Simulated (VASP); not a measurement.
All values below come from PBE GGA, VASP's PBE PAW potentials (set 64) (plane waves; VASP).

A VASP calculation is set up with these files.

### POSCAR
```
Zr16
1.0
  6.4596472803   0.0000000000   0.0000000000
  3.2298236401   5.5942185357   0.0000000000
  0.0000000000   0.0000000000  21.8588014164
Zr
16
Cartesian
 -0.0000032298   1.8647376472   7.0431025456
  3.2298204103   1.8647376472   7.0431025456
  1.6149085902   4.6618469150   7.0431025456
  4.8447322304   4.6618469150   7.0431025456
  0.0000000000   0.0000000000   9.6339607011
  3.2298236401   0.0000000000   9.6339607011
  1.6149118200   2.7971092678   9.6339607011
  4.8447354602   2.7971092678   9.6339607011
 -0.0000032298   1.8647376472  12.2248407153
  3.2298204103   1.8647376472  12.2248407153
  1.6149085902   4.6618469150  12.2248407153
  4.8447322304   4.6618469150  12.2248407153
  0.0000000000   0.0000000000  14.8156988708
  3.2298236401   0.0000000000  14.8156988708
  1.6149118200   2.7971092678  14.8156988708
  4.8447354602   2.7971092678  14.8156988708
```

### KPOINTS
```
Automatic mesh
0
Gamma
5 5 1
0 0 0
```

### INCAR
```
SYSTEM=Zr16
ENCUT=400   ! plane-wave cut-off (eV)
EDIFFG=-0.03
NELMIN=4
ISIF=2   ! forces and stress, cell fixed
LCHARG=F
NSW=50   ! most ionic steps
LWAVE=T
IDIPOL=3
NELM=100
GGA=PE
IBRION=2
LASPH=T   ! aspherical one-centre terms
PREC=Normal
SIGMA=0.1   ! width (eV)
LDIPOL=T
ALGO=Normal
DIPOL=0.5 0.5 0.5
EDIFF=1E-5
ISMEAR=1
LREAL=F   ! projection in real space or not
LMAXMIX=4   ! l cut-off of mixed one-centre charges
```

POTCAR, in this order: Zr_sv (PBE.64 set). Program: vasp_std.

Output of the run:

OSZICAR:
```
...
DAV:  11    -0.128610776794E+03   -0.55916E-02   -0.24323E-02  1620   0.198E-01    0.491E+00
DAV:  12    -0.128763314178E+03   -0.15254E+00   -0.81136E-01  1460   0.398E+00    0.408E+00
DAV:  13    -0.128613561748E+03    0.14975E+00   -0.14447E-01  1500   0.122E+00    0.329E+00
DAV:  14    -0.128598758103E+03    0.14804E-01   -0.26993E-02  1548   0.458E-01    0.243E+00
DAV:  15    -0.128586646067E+03    0.12112E-01   -0.68994E-03  1588   0.252E-01    0.195E+00
DAV:  16    -0.128570479892E+03    0.16166E-01   -0.35593E-02  1588   0.665E-01    0.688E-01
DAV:  17    -0.128570254318E+03    0.22557E-03   -0.14397E-02  1636   0.370E-01    0.123E-01
DAV:  18    -0.128570334391E+03   -0.80073E-04   -0.25949E-03  1532   0.170E-01    0.190E-01
DAV:  19    -0.128569847520E+03    0.48687E-03   -0.26122E-03  1452   0.189E-01    0.170E-01
DAV:  20    -0.128569895387E+03   -0.47867E-04   -0.20076E-04  1420   0.421E-02    0.130E-01
DAV:  21    -0.128570188753E+03   -0.29337E-03   -0.89645E-04  1508   0.112E-01    0.827E-02
DAV:  22    -0.128570267749E+03   -0.78996E-04   -0.29282E-04  1308   0.517E-02    0.138E-02
DAV:  23    -0.128570383418E+03   -0.11567E-03   -0.18970E-05   876   0.145E-02    0.172E-02
DAV:  24    -0.128570475327E+03   -0.91909E-04   -0.86768E-06   828   0.956E-03    0.243E-02
DAV:  25    -0.128570482376E+03   -0.70485E-05   -0.40581E-06   724   0.940E-03
   1 F= -.12857048E+03 E0= -.12856176E+03  d E =-.128570E+03
       N       E                     dE             d eps       ncg     rms          rms(c)
DAV:   1    -0.128654193406E+03   -0.83718E-01   -0.73547E+01  1174   0.333E+01    0.116E+00
DAV:   2    -0.128882716466E+03   -0.22852E+00   -0.19183E+00  1436   0.492E+00    0.129E+00
DAV:   3    -0.128803946550E+03    0.78770E-01   -0.30868E-01  1822   0.182E+00    0.639E-01
DAV:   4    -0.128798343757E+03    0.56028E-02   -0.31659E-02  1508   0.585E-01    0.332E-01
DAV:   5    -0.128798538767E+03   -0.19501E-03   -0.47675E-03  1612   0.192E-01    0.155E-01
DAV:   6    -0.128798648634E+03   -0.10987E-03   -0.85236E-04  1956   0.823E-02    0.522E-02
DAV:   7    -0.128798634395E+03    0.14240E-04   -0.79900E-05  1356   0.328E-02    0.232E-02
DAV:   8    -0.128798633853E+03    0.54218E-06   -0.17642E-05   908   0.171E-02
   2 F= -.12879863E+03 E0= -.12879037E+03  d E =-.228151E+00
       N       E                     dE             d eps       ncg     rms          rms(c)
DAV:   1    -0.128554956381E+03    0.24368E+00   -0.19378E+02  1174   0.541E+01    0.212E+00
DAV:   2    -0.129395001325E+03   -0.84004E+00   -0.64783E+00  1476   0.859E+00    0.291E+00
DAV:   3    -0.128952820583E+03    0.44218E+00   -0.11415E+00  1643   0.428E+00    0.983E-01
DAV:   4    -0.128949692397E+03    0.31282E-02   -0.14770E-01  1540   0.111E+00    0.557E-01
DAV:   5    -0.128950055639E+03   -0.36324E-03   -0.13049E-02  1748   0.308E-01    0.303E-01
DAV:   6    -0.128950438095E+03   -0.38246E-03   -0.25033E-03  1788   0.163E-01    0.990E-02
DAV:   7    -0.128950363151E+03    0.74944E-04   -0.95257E-04  1372   0.102E-01    0.285E-02
DAV:   8    -0.128950370900E+03   -0.77490E-05   -0.83509E-05  1380   0.269E-02
   3 F= -.12895037E+03 E0= -.12894391E+03  d E =-.379889E+00
       N       E                     dE             d eps       ncg     rms          rms(c)
DAV:   1    -0.128953764201E+03   -0.34010E-02   -0.40208E+00  1172   0.783E+00    0.285E-01
DAV:   2    -0.128969340469E+03   -0.15576E-01   -0.98345E-02  1310   0.124E+00    0.435E-01
DAV:   3    -0.128961898141E+03    0.74423E-02   -0.28083E-02  1635   0.493E-01    0.179E-01
DAV:   4    -0.128961490363E+03    0.40778E-03   -0.26941E-03  1636   0.139E-01    0.102E-01
DAV:   5    -0.128961440787E+03    0.49576E-04   -0.34265E-04  1580   0.650E-02    0.441E-02
DAV:   6    -0.128961449097E+03   -0.83098E-05   -0.90068E-05  1516   0.320E-02
   4 F= -.12896145E+03 E0= -.12895543E+03  d E =-.110782E-01
       N       E                     dE             d eps       ncg     rms          rms(c)
DAV:   1    -0.128912258805E+03    0.49182E-01   -0.36160E+01  1150   0.235E+01    0.875E-01
DAV:   2    -0.129049537285E+03   -0.13728E+00   -0.90008E-01  1280   0.380E+00    0.125E+00
DAV:   3    -0.128989621676E+03    0.59916E-01   -0.32423E-01  1584   0.140E+00    0.551E-01
DAV:   4    -0.128985258001E+03    0.43637E-02   -0.24882E-02  1665   0.427E-01    0.311E-01
DAV:   5    -0.128984694916E+03    0.56308E-03   -0.33506E-03  1604   0.199E-01    0.138E-01
DAV:   6    -0.128984750214E+03   -0.55298E-04   -0.94351E-04  1940   0.101E-01    0.489E-02
DAV:   7    -0.128984749960E+03    0.25429E-06   -0.11407E-04  1433   0.416E-02    0.189E-02
DAV:   8    -0.128984765117E+03   -0.15157E-04   -0.10409E-05   844   0.124E-02    0.596E-03
DAV:   9    -0.128984772875E+03   -0.77574E-05   -0.29679E-06   766   0.688E-03
   5 F= -.12898477E+03 E0= -.12897985E+03  d E =-.344020E-01
       N       E                     dE             d eps       ncg     rms          rms(c)
DAV:   1    -0.128668195143E+03    0.31657E+00   -0.14447E+02  1150   0.469E+01    0.181E+00
DAV:   2    -0.129184170712E+03   -0.51598E+00   -0.36375E+00  1260   0.781E+00    0.220E+00
DAV:   3    -0.129010929689E+03    0.17324E+00   -0.11545E+00  1662   0.257E+00    0.114E+00
DAV:   4    -0.128986714367E+03    0.24215E-01   -0.97879E-02  1633   0.900E-01    0.618E-01
DAV:   5    -0.128984409155E+03    0.23052E-02   -0.15259E-02  1580   0.418E-01    0.267E-01
DAV:   6    -0.128984630845E+03   -0.22169E-03   -0.41732E-03  1932   0.192E-01    0.106E-01
DAV:   7    -0.128984603667E+03    0.27178E-04   -0.43101E-04  1556   0.850E-02    0.427E-02
DAV:   8    -0.128984651304E+03   -0.47636E-04   -0.52647E-05  1156   0.264E-02    0.144E-02
DAV:   9    -0.128984664311E+03   -0.13008E-04   -0.98396E-06   852   0.149E-02    0.559E-03
DAV:  10    -0.128984681877E+03   -0.17566E-04   -0.63101E-06   820   0.701E-03    0.207E-03
DAV:  11    -0.128984701077E+03   -0.19200E-04   -0.42329E-06   817   0.408E-03    0.231E-03
DAV:  12    -0.128984720122E+03   -0.19045E-04   -0.37219E-06   817   0.282E-03    0.146E-03
DAV:  13    -0.128984735604E+03   -0.15482E-04   -0.38056E-06   825   0.286E-03    0.103E-03
DAV:  14    -0.128984740226E+03   -0.46222E-05   -0.12296E-06   755   0.194E-03
   6 F= -.12898474E+03 E0= -.12898124E+03  d E =-.343693E-01
       N       E                     dE             d eps       ncg     rms          rms(c)
DAV:   1    -0.128918691358E+03    0.66044E-01   -0.37666E+01  1150   0.240E+01    0.931E-01
DAV:   2    -0.129053059146E+03   -0.13437E+00   -0.91862E-01  1273   0.372E+00    0.118E+00
DAV:   3    -0.128997487964E+03    0.55571E-01   -0.20579E-01  1686   0.165E+00    0.566E-01
DAV:   4    -0.128992996504E+03    0.44915E-02   -0.31154E-02  1688   0.485E-01    0.312E-01
DAV:   5    -0.128992817774E+03    0.17873E-03   -0.21239E-03  1676   0.152E-01    0.146E-01
DAV:   6    -0.128992816190E+03    0.15836E-05   -0.57678E-04  1777   0.742E-02    0.391E-02
DAV:   7    -0.128992816194E+03   -0.35798E-08   -0.10385E-04  1460   0.269E-02    0.159E-02
DAV:   8    -0.128992829481E+03   -0.13288E-04   -0.83155E-06   820   0.115E-02    0.520E-03
DAV:   9    -0.128992839323E+03   -0.98414E-05   -0.31965E-06   747   0.550E-03
   7 F= -.12899284E+03 E0= -.12898873E+03  d E =-.424684E-01
       N       E                     dE             d eps       ncg     rms          rms(c)
DAV:   1    -0.128988397980E+03    0.44315E-02   -0.40109E+00  1150   0.743E+00    0.314E-01
DAV:   2    -0.129008894250E+03   -0.20496E-01   -0.12332E-01  1492   0.125E+00    0.559E-01
DAV:   3    -0.128994217448E+03    0.14677E-01   -0.44268E-02  1544   0.599E-01    0.151E-01
DAV:   4    -0.128994169514E+03    0.47934E-04   -0.35870E-03  1524   0.158E-01    0.734E-02
DAV:   5    -0.128994181850E+03   -0.12336E-04   -0.30680E-04  1532   0.440E-02    0.398E-02
DAV:   6    -0.128994188323E+03   -0.64733E-05   -0.41021E-05  1068   0.218E-02
   8 F= -.12899419E+03 E0= -.12899025E+03  d E =-.134900E-02
```

File OUTCAR:
```
------------------------ aborting loop because EDIFF is reached ----------------------------------------
  FORCE on cell =-STRESS in cart. coord.  units (eV):
  Direction    XX          YY          ZZ          XY          YZ          ZX
  --------------------------------------------------------------------------------------
  Total       -3.0167948     -3.0167946     -0.8076934      0.0000000     -0.0000000      0.0000000
  in kB       -6.1190186     -6.1190183     -1.6382590      0.0000000     -0.0000000      0.0000000
  external PRESSURE =      -4.6254320 kB  Pullay stress =       0.0000000 kB
  volume of cell :      789.90
      direct lattice vectors                 reciprocal lattice vectors
     6.459647280  0.000000000  0.000000000     0.154807214 -0.089377989  0.000000000
     3.229823640  5.594218536  0.000000000     0.000000000  0.178755977  0.000000000
     0.000000000  0.000000000 21.858801416     0.000000000  0.000000000  0.045748163
 POSITION                                       TOTAL-FORCE (eV/Angst)
 -----------------------------------------------------------------------------------
      6.45964      1.86474      7.16709        -0.000000     -0.000000      0.013479
      3.22982      1.86474      7.16709         0.000000     -0.000000      0.013479
      8.07456      4.66185      7.16709        -0.000000      0.000000      0.013479
      4.84473      4.66185      7.16709         0.000000     -0.000000      0.013479
      0.00000      0.00000      9.58991         0.000000     -0.000000     -0.029274
      3.22982      0.00000      9.58991         0.000000     -0.000000     -0.029274
      1.61491      2.79711      9.58991        -0.000000      0.000000     -0.029274
      4.84474      2.79711      9.58991        -0.000000     -0.000000     -0.029274
      6.45964      1.86474     12.26889         0.000000     -0.000000      0.029274
      3.22982      1.86474     12.26889         0.000000      0.000000      0.029274
      8.07456      4.66185     12.26889        -0.000000      0.000000      0.029274
      4.84473      4.66185     12.26889        -0.000000      0.000000      0.029274
      0.00000      0.00000     14.69171         0.000000     -0.000000     -0.013479
      3.22982      0.00000     14.69171        -0.000000      0.000000     -0.013479
      1.61491      2.79711     14.69171         0.000000      0.000000     -0.013479
      4.84474      2.79711     14.69171        -0.000000      0.000000     -0.013479
 -----------------------------------------------------------------------------------
    total drift:                                0.046517      0.026857     -0.001855
  FREE ENERGIE OF THE ION-ELECTRON SYSTEM (eV)
  ---------------------------------------------------
  free  energy   TOTEN  =      -128.9941883232 eV

  energy  without entropy=     -128.9823746397  energy(sigma->0) =     -128.99025043

 reached required accuracy - stopping structural energy minimisation
```
(Selected blocks of OUTCAR.)

File CONTCAR:
```
Zr16
   1.00000000000000
     6.4596472802999996    0.0000000000000000    0.0000000000000000
     3.2298236400999998    5.5942185356999996    0.0000000000000000
     0.0000000000000000    0.0000000000000000   21.8588014163999986
  Zr
    16
Direct
     0.8333330000000032    0.3333330000000032    0.3278811653896545
     0.3333330000000032    0.3333330000000032    0.3278811653896545
     0.8333330000000032    0.8333330000000032    0.3278811653896545
     0.3333330000000032    0.8333330000000032    0.3278811653896545
     0.0000000000000000    0.0000000000000000    0.4387209209924809
     0.5000000000000000    0.0000000000000000    0.4387209209924809
     0.0000000000000000    0.5000000000000000    0.4387209209924809
     0.5000000000000000    0.5000000000000000    0.4387209209924809
     0.8333330000000032    0.3333330000000032    0.5612790790075191
     0.3333330000000032    0.3333330000000032    0.5612790790075191
     0.8333330000000032    0.8333330000000032    0.5612790790075191
     0.3333330000000032    0.8333330000000032    0.5612790790075191
     0.0000000000000000    0.0000000000000000    0.6721188346103457
     0.5000000000000000    0.0000000000000000    0.6721188346103457
     0.0000000000000000    0.5000000000000000    0.6721188346103457
     0.5000000000000000    0.5000000000000000    0.6721188346103457
```

The cell is a thin slab with vacuum, built from Zr (hcp): (001) face.
